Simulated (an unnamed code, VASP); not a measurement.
## Cross-check of MoSeS (2H-MoSSe bilayer, AA) between VASP and the unnamed code

One calculation is typed for both programs; each brings its own data sets. How far apart do they land? Of the first pair: The structure shown is the start of the unnamed-code relaxation below; VASP solves that cell, so the two are compared at the walk's first step.

Method: plane waves, with VASP 6.6.1 beside it; PBE with D3(BJ), in the unnamed code.

### 1. Starting point

The cell holds 6 atoms: 2 Se, 2 Mo and 2 S. Cell: a = 3.250 Å, b = 3.250 Å, c = 50.636 Å, α = 90.0°, β = 90.0°, γ = 120.0°. Vacuum lies along c.

### 2. The unnamed code: relaxation, PBE with D3(BJ)

The unnamed code runs on its default PAW (the set named soft_2) files.

The two programs are compared at the cell with which this relaxation starts, whose forces are those of its first step.

input.yaml

```yaml
crystal:
  lattice:
    - [3.25, 0.0, 0.0]
    - [-1.625, 2.8145825623, 0.0]
    - [0.0, 0.0, 50.6361427554]
  atoms:
    - { symbol: Se, position: [0.3333333333, 0.6666666667, 0.4028742888] }
    - { symbol: Mo, position: [0.0, 0.0, 0.4385884125] }
    - { symbol: S, position: [0.3333333333, 0.6666666667, 0.469883172] }
    - { symbol: Se, position: [0.3333333333, 0.6666666667, 0.530116828] }
    - { symbol: Mo, position: [0.0, 0.0, 0.5658309517] }
    - { symbol: S, position: [0.3333333333, 0.6666666667, 0.5971257112] }
  periodic: [true, true, false]
kpoints:
  mp_grid: { grid: [12, 12, 1] }
hamiltonian:
  xc: pbe
  dispersion: d3bj
scf:
  occupations: { method: fermi_dirac, width: 0.05 }
  convergence: { dr2_threshold: 1.0e-09 }
relax:
  f_tol: 0.004
  max_steps: 90
  cell: {}
output:
  write_potential: true
  write_density: true
  volumetric_format: npy
```

Run with:

```console
$ dft run input.yaml --threads 4 --pin off --max-ram 6144MiB --backend cpu --events-out ev --progress --plain --runs-dir out
```

Numbers of over 12 decimals in the logs are rounded to 6 here.

The program printed:

```text
Warning: relax.cell: scf.convergence.dr2_threshold = 1e-9 eV is looser than the 1.5248839739e-10 eV advised for a relaxation that steers and ends on the stress (1e-10 eV for each atom of the cell: 6, times the square of relax.cell.stress_2d_tol = 0.05 N/m over 19.8 Å (the atoms' height at the walk's start and 5 Å past either face), 2.521e-2 GPa, over a crystal's default 0.05). What an SCF threshold leaves in a stress goes as its square root, and in the free energy as the threshold itself, and one threshold admits the most on a small cell: [figures from the program's tests cut] Set scf.convergence.dr2_threshold to 1.5248839739e-10 eV or tighter. [rest of the remark cut]
Engine: dft, x86_64-unknown-linux-gnu
Pseudopotentials: kind: paw
Pseudopotential: Se, paw, valence charge 16, recommended cutoff 420 eV (normal), Se.paw
Pseudopotential: Mo, paw, valence charge 14, recommended cutoff 420 eV (normal), Mo.paw
Pseudopotential: S, paw, valence charge 6, recommended cutoff 420 eV (normal), S.paw
Functional definition: PBE
  parameter kappa = 0.804
  parameter beta = 0.066725
  exchange = pbe_x(kappa = kappa, mu = beta*pi^2/3)
  correlation = pbe_c(beta = beta)
Crystal: 6 atoms, lattice volume = 463.189 Å³
Basis set: ecut = 420 eV, 9229 PW (Γ), exchange–correlation on 48×48×720 points (8 copies of the dense FFT grid, shifted against one another)
Bands: 44, of which v1, the nominal top of the filled ones, is band 36 counted from 1 (35 counted from 0)
Symmetry: 6 space group operations
Space group: P3m1 (ITA 156), of the structure as read, at distance tolerance 7.7e-5 Å
k-points: 19 of 144 (time reversal used)
Non-local potential: Se, projectors of the file, l = 0: 2, l = 1: 2, l = 2: 3, l = 3: 1
Non-local potential: Mo, projectors of the file, l = 0: 3, l = 1: 2, l = 2: 2, l = 3: 1
Non-local potential: S, projectors of the file, l = 0: 2, l = 1: 2, l = 2: 2
PAW form: soft (Blöchl's): semilocal exchange-correlation on the pseudo side does not see the compensation charge
PAW one-centre angular grid: Se, 590 points (default); XC on 64 Gauss nodes
PAW one-centre angular grid: Mo, 590 points (default); XC on 64 Gauss nodes
PAW one-centre angular grid: S, 110 points (default); XC on 64 Gauss nodes
Initial density: superposition of atomic densities (neutral atoms: chi_scale 0, normalization atom), corrected by the library's trained network
Initial wavefunctions: pseudopotential atomic-orbital guess
Functional: x = pbe(κ = 0.804, μ = 0.219515), c = pbe(β = 0.066725)
SCF iter   1: F=—  HF=-22660.804122 eV  |F-HF|=—  |Δ(HF+E_count)|=         —  Δρ=3.54e-3  dr2=3.25e-1  ethr=1.77e-3  ⟨swp⟩=16.7  Hψ=5314  notcnv=0
preconditioner: auto → Resta (q_TF=auto, 2.001 Å⁻¹)  ε∞=2.9  [insulator: Δε(μ)=0.710 eV  Ē_g=7.563 eV  σ=0.050 eV  W_gap=1.00  n_scr=32 (ndim 8)  ℏωp=10.4 eV  f_vac=0.733  D(μ)=0.00/eV (n_scr^D=0)  ε∞_Penn≈2.9  vacuum switching on, ρ_ref=4.1e-3 e/Å³]
SCF iter   2: F=—  HF=-22660.852256 eV  |F-HF|=—  |Δ(HF+E_count)|=   4.81e-2  Δρ=4.26e-3  dr2=8.93e-1  ethr=4.52e-4  ⟨swp⟩=4.3  Hψ=1818  notcnv=0  defer=27  recentre
SCF iter   3: F=—  HF=-22660.789111 eV  |F-HF|=—  |Δ(HF+E_count)|=   6.31e-2  Δρ=1.78e-3  dr2=2.19e-2  ethr=4.52e-4  ⟨swp⟩=3.2  Hψ=2130  notcnv=0  defer=23
SCF iter   4: F=—  HF=-22660.793598 eV  |F-HF|=—  |Δ(HF+E_count)|=   4.49e-3  Δρ=7.27e-4  dr2=1.30e-2  ethr=3.04e-5  ⟨swp⟩=3.2  Hψ=1666  notcnv=0  defer=24
SCF iter   5: F=—  HF=-22660.792614 eV  |F-HF|=—  |Δ(HF+E_count)|=   9.84e-4  Δρ=2.01e-4  dr2=5.03e-4  ethr=1.80e-5  ⟨swp⟩=2.4  Hψ=1043  notcnv=0  defer=24
SCF iter   6: F=—  HF=-22660.792676 eV  |F-HF|=—  |Δ(HF+E_count)|=   6.20e-5  Δρ=1.60e-4  dr2=2.68e-4  ethr=6.98e-7  ⟨swp⟩=3.3  Hψ=1592  notcnv=0  defer=24
SCF iter   7: F=—  HF=-22660.792663 eV  |F-HF|=—  |Δ(HF+E_count)|=   1.31e-5  Δρ=7.85e-5  dr2=5.50e-5  ethr=3.72e-7  ⟨swp⟩=2.8  Hψ=1345  notcnv=0  defer=24
SCF iter   8: F=—  HF=-22660.792704 eV  |F-HF|=—  |Δ(HF+E_count)|=   4.14e-5  Δρ=4.14e-5  dr2=1.45e-5  ethr=7.64e-8  ⟨swp⟩=2.2  Hψ=1247  notcnv=0  defer=24
SCF iter   9: F=—  HF=-22660.792709 eV  |F-HF|=—  |Δ(HF+E_count)|=   4.68e-6  Δρ=2.40e-5  dr2=7.76e-6  ethr=2.01e-8  ⟨swp⟩=3.1  Hψ=1383  notcnv=0  defer=24
SCF iter  10: F=—  HF=-22660.792710 eV  |F-HF|=—  |Δ(HF+E_count)|=   1.29e-6  Δρ=6.00e-6  dr2=2.63e-7  ethr=1.08e-8  ⟨swp⟩=2.8  Hψ=1209  notcnv=0  defer=24
[...]
SCF iter   6: F=—  HF=-22661.165332 eV  |F-HF|=—  |Δ(HF+E_count)|=   5.00e-9  Δρ=1.62e-6  dr2=1.52e-8  ethr=4.63e-10  ⟨swp⟩=3.1  Hψ=1544  notcnv=0
SCF iter   7: F=—  HF=-22661.165332 eV  |F-HF|=—  |Δ(HF+E_count)|=   6.38e-9  Δρ=1.01e-6  dr2=3.20e-8  ethr=2.12e-11  ⟨swp⟩=3.5  Hψ=1671  notcnv=0
SCF iter   8: F=—  HF=-22661.165332 eV  |F-HF|=—  |Δ(HF+E_count)|=  9.13e-10  Δρ=3.08e-7  dr2=1.06e-9  ethr=2.12e-11  ⟨swp⟩=2.7  Hψ=1166  notcnv=0
SCF iter   9: F=-22661.165332 eV  HF=-22661.165332 eV  |F-HF|=1.49e-10  |Δ(HF+E_count)|=  5.71e-10  Δρ=1.10e-7  dr2=7.10e-11  ethr=1.39e-12  ⟨swp⟩=12.1  Hψ=6087  notcnv=0
SCF 6 converged in 9 iterations: F = -22661.165332 eV  dr2 = 7.10e-11
relax step   6: F+E_penalty+E_count = -22661.16533213 eV  Δ(F+E_penalty+E_count) = -7.197e-5 eV  max|allowed force component| = 4.903e-3 eV/Å  Δτ_max = 0.0026 Å  P = -0.004 N/m  Ω = 453.189 Å³  energy of the carried Pulay correction = +2.842e-4 eV  fix = [c, alpha, beta]  reactions: c -0.000 N/m  (9 SCF iters, accepted)
[...]
relax step   7: F+E_penalty+E_count = -22661.16533420 eV  Δ(F+E_penalty+E_count) = -2.065e-6 eV  max|allowed force component| = 1.497e-4 eV/Å  Δτ_max = 0.0003 Å  P = -0.000 N/m  Ω = 453.157 Å³  energy of the carried Pulay correction = +2.851e-4 eV  fix = [c, alpha, beta]  reactions: c -0.000 N/m  (6 SCF iters, accepted)
[...]
relax step   8: F+E_penalty+E_count = -22661.16503275 eV  Δ(F+E_penalty+E_count) = +3.015e-4 eV  max|allowed force component| = 9.292e-5 eV/Å  Δτ_max = 0.0000 Å  P = +0.002 N/m  Ω = 453.157 Å³  fix = [c, alpha, beta]  reactions: c +0.000 N/m  stress off target by 2.29e-3 N/m on what of the cell is left free  SCF on the basis re-selected at this cell (its energy is not comparable with the rows above)  (6 SCF iters)
basis re-selected at this cell: Δ(F+E_penalty+E_count) = +3.015e-4 eV, ΔP = +0.003 N/m vs the last step (what re-selecting the basis moved, of the pressure what is left beyond the Pulay correction that the steps carried, after the strain that the cell walked since its last selection, with what the two solves' SCF thresholds leave and, on support functions, any second-order correction that the steps lacked; it is no m [...]
SCF converged after 6 iterations
Free energy (F): -22661.165033 eV
Harris-Foulkes:  -22661.165033 eV  (|F-HF|=4.84e-10)
Internal energy: -22661.165028 eV  (E = F + TS)
E sigma→0 (E₀):  -22661.165030 eV
Entropy (-TS):   -0.000005 eV (-0.001 meV/atom)
Fermi energy:    -4.790665 eV
--- Per-component energies (eV) ---
  E_band       = -2193.323159
  E_kinetic    = 1336.341470
  E_local      = -452511.519284  (includes V_loc(G=0)·N_el)
  E_nonlocal   = -848.929753
  E_hartree    = 225261.202313
  E_xc         = -771.656667
  E_vxc        = -832.031523  (∫ρ·V_xc dr)
  E_paw        = -11425.547240  (= ΣΔE_a)
  E_vpaw       = 140.413277  (= ΣTr[D̂ρ^β])
  E_aug_tail   = -0.001113  (compensation charges beyond the density's cutoff)
  E_ewald      = 216301.188359
  E_disp       = -2.243113  (pairwise vdW)
  E_smearing   = -0.000005  (= −TS)
  E_closure    = 0.000000  (closes the sum)
  Σ components = -22661.165033   (vs F -22661.165033, Δ=0.00e0)
--- Forces (eV/Å), atoms counted from 1 ---
  atom   1  Se     0.00000000    -0.00000000     0.00007822
  atom   2  Mo    -0.00000000     0.00000000    -0.00005585
  atom   3  S      0.00000000    -0.00000000    -0.00002517
  atom   4  Se     0.00000000    -0.00000000     0.00002844
  atom   5  Mo    -0.00000000     0.00000000     0.00006491
  atom   6  S      0.00000000    -0.00000000    -0.00009339
  max |Σ_I F_I| component: 2.83e-6 eV/Å
--- 2D stress c σ (N/m, compression-positive) ---
        0.002292      -0.000000      -0.000000
        0.000000       0.002292      -0.000000
       -0.000000      -0.000000       0.000000
  P = ½ c Tr σ = 0.0023 N/m
--- Band table (eV; the first three rows and the last of 19) ---
  k-point 0: bands = [... 32 lower, -6.4146, -6.4146, -5.9290, -5.2847, -3.0752, -3.0752, -2.7340, -2.7340, ... 4 higher]
  k-point 1: bands = [... 32 lower, -6.5531, -6.4498, -5.8772, -5.3374, -3.2567, -3.1370, -2.9958, -2.7905, ... 4 higher]
  k-point 2: bands = [... 32 lower, -6.7848, -6.5838, -6.0209, -5.5617, -3.8155, -3.4032, -3.2455, -2.9725, ... 4 higher]
  k-point 18: bands = [... 32 lower, -8.1437, -7.3840, -5.9629, -5.2797, -4.2836, -3.5976, -3.1898, -2.5953, ... 4 higher]
  the weakly bound empty levels are not read free of the cell's end (no_gap_told)
--- Relaxed structure (7 steps of the walk, 7 accepted, 1 SCFs on fresh bases) ---
  F+E_penalty+E_count = -22661.16503275 eV   max|allowed force component| = 9.292e-5 eV/Å   (the final SCF, on the basis selected at the relaxed cell)
  cell:  # Å, volume = 453.1572 Å³
    - [3.214614, -2.619092768292679e-18, 0]
    - [-1.607307, 2.783937, 0]
    - [0, 0, 50.6361427554]
  atoms:
    - { symbol: Se, position: [0.333333, 0.666667, 0.400765] }
    - { symbol: Mo, position: [4.66993390268474e-18, -3.700743415524894e-17, 0.434539] }
    - { symbol: S, position: [0.333333, 0.666667, 0.464795] }
    - { symbol: Se, position: [0.333333, 0.666667, 0.535501] }
    - { symbol: Mo, position: [-3.954892060015901e-18, -3.700743415524894e-17, 0.569261] }
    - { symbol: S, position: [0.333333, 0.666667, 0.599558] }
```

It took 85 s on 4 threads of Intel Xeon Platinum 8488C (Sapphire Rapids), shared host; peak memory 1 GiB.

### 3. VASP: single point, PBE with D3(BJ), start cell, pair 1

The same cell, functional, mesh and smearing now go to VASP, with its own data sets.

Lines of VASP's logs that name or quote its potential files are left out.

INCAR

```
SYSTEM = MoSeS
PREC = Accurate
ENCUT = 400
EDIFF = 1E-06
NELM = 120
ISMEAR = -1
SIGMA = 0.05
LREAL = .FALSE.
ALGO = Normal
GGA = PE
IVDW = 12
NBANDS = 32
LASPH = .TRUE.
LORBIT = 11
LWAVE = .FALSE.
LCHARG = .FALSE.
ISIF = 2
LDIPOL = .TRUE.
IDIPOL = 3
DIPOL = 0.5 0.5 0.501
LVHAR = .TRUE.
GGA_COMPAT = .FALSE.
EFERMI = MIDGAP
NELMDL = -8
KPAR = 2
```

POSCAR

```
MoSeS
1.0
    3.2500000000      0.0000000000      0.0000000000
   -1.6250000000      2.8145830000      0.0000000000
    0.0000000000      0.0000000000     50.6361430000
Se Mo S
2 2 2
Direct
    0.3333332149      0.6666664298      0.4028742869
    0.3333332149      0.6666664298      0.5301168179
    0.0000000000      0.0000000000      0.4385884012
    0.0000000000      0.0000000000      0.5658309520
    0.3333332149      0.6666664298      0.4698831623
    0.3333332149      0.6666664298      0.5971257131
```

KPOINTS

```
Automatic mesh
0
Gamma
12 12 1
0 0 0
```

The projector-augmented-wave data sets are Se, Mo_sv and S (PBE family, release 64).

Run with:

```console
$ mpirun -np 2 vasp_std
```

The program printed:

```text
[banner, memory and clock lines left out]
running    2 mpi-ranks, on    1 nodes
 distrk:  each k-point on    1 cores,    2 groups
 distr:  one band on    1 cores,    1 groups

 POSCAR found type information on POSCAR SeMoS
 POSCAR found :  3 types and       6 ions
 LDA part: xc-table for (Slater+PW92), standard interpolation
|                                                                             |
|           W    W    AA    RRRRR   N    N  II  N    N   GGGG   !!!           |
|           W    W   A  A   R    R  NN   N  II  NN   N  G    G  !!!           |
|           W    W  A    A  R    R  N N  N  II  N N  N  G       !!!           |
|           W WW W  AAAAAA  RRRRR   N  N N  II  N  N N  G  GGG   !            |
|           WW  WW  A    A  R   R   N   NN  II  N   NN  G    G                |
|           W    W  A    A  R    R  N    N  II  N    N   GGGG   !!!           |
|                                                                             |
|     One of the lattice vectors is very long (>50 A), but AMIN is rather     |
|     large. This can spoil convergence since charge sloshing might occur     |
|     along the long lattice vector. If problems with convergence are         |
|     observed, try to decrease AMIN to a smaller value (e.g. 0.01).          |
|     Note: This warning only applies if the self-consistency cycle is        |
|     used.                                                                   |
|                                                                             |

 POSCAR, INCAR and KPOINTS ok, starting setup
 FFT: planning ... GRIDC
 FFT: planning ... GRID_SOFT
 FFT: planning ... GRID
 WAVECAR not read
 entering main loop
       N       E                     dE             d eps       ncg     rms          rms(c)
DAV:   1     0.407901038714E+03    0.40790E+03   -0.22357E+04  1576   0.102E+03
DAV:   2    -0.413276020896E+01   -0.41203E+03   -0.40520E+03  1736   0.265E+02
DAV:   3    -0.431234186690E+02   -0.38991E+02   -0.38726E+02  1496   0.789E+01
DAV:   4    -0.440558019856E+02   -0.93238E+00   -0.92540E+00  1536   0.131E+01
DAV:   5    -0.440879008760E+02   -0.32099E-01   -0.32067E-01  1608   0.221E+00
DAV:   6    -0.440889020718E+02   -0.10012E-02   -0.10005E-02  1600   0.370E-01
DAV:   7    -0.440889444559E+02   -0.42384E-04   -0.42380E-04  1664   0.669E-02
DAV:   8    -0.440889450188E+02   -0.56295E-06   -0.56228E-06  1352   0.694E-03    0.256E+01
DAV:   9    -0.424211687648E+02    0.16678E+01   -0.21290E+01  1288   0.244E+01    0.105E+01
DAV:  10    -0.420432277264E+02    0.37794E+00   -0.14927E+01  1392   0.185E+01    0.727E+00
DAV:  11    -0.413593346767E+02    0.68389E+00   -0.31845E+00  1416   0.922E+00    0.260E+00
DAV:  12    -0.413608679258E+02   -0.15332E-02   -0.29100E-01  1592   0.332E+00    0.129E+00
DAV:  13    -0.413481103224E+02    0.12758E-01   -0.63128E-02  1504   0.167E+00    0.610E-01
DAV:  14    -0.413461537428E+02    0.19566E-02   -0.28659E-02  1560   0.888E-01    0.227E-01
[...]
DAV:  22    -0.413459000586E+02   -0.59503E-04   -0.23911E-06  1192   0.471E-03    0.225E-03
DAV:  23    -0.413459508404E+02   -0.50782E-04   -0.35974E-06  1176   0.443E-03    0.172E-03
DAV:  24    -0.413459703978E+02   -0.19557E-04   -0.28553E-07  1008   0.176E-03    0.149E-03
DAV:  25    -0.413460007992E+02   -0.30401E-04   -0.10768E-06  1048   0.280E-03    0.105E-03
DAV:  26    -0.413460047561E+02   -0.39569E-05   -0.64810E-08   896   0.928E-04    0.670E-04
DAV:  27    -0.413460094256E+02   -0.46695E-05   -0.57385E-08   872   0.825E-04    0.239E-04
DAV:  28    -0.413460131138E+02   -0.36882E-05   -0.87510E-08   880   0.710E-04    0.275E-04
DAV:  29    -0.413460134505E+02   -0.33668E-06   -0.82554E-09   800   0.323E-04
   1 F= -.43589893E+02 E0= -.43589876E+02  d E =-.327827E-04
```

(Part 1 of 2 ends here.)

[Lines on the potential files, build, host, timing and source positions are cut from VASP's logs without a mark.]

[Logs are printed without paths, hosts, clocks, repeated set-up lines and the standing remarks that a program may print on its own settings, such as how far it seeks lower states.]

[Hosts, paths, dates, database ids (printed as entryN), source tags and the programs' standing remarks are cut or masked in the printed files.]

[VASP runs that did not converge can be left out without a line of their own.]
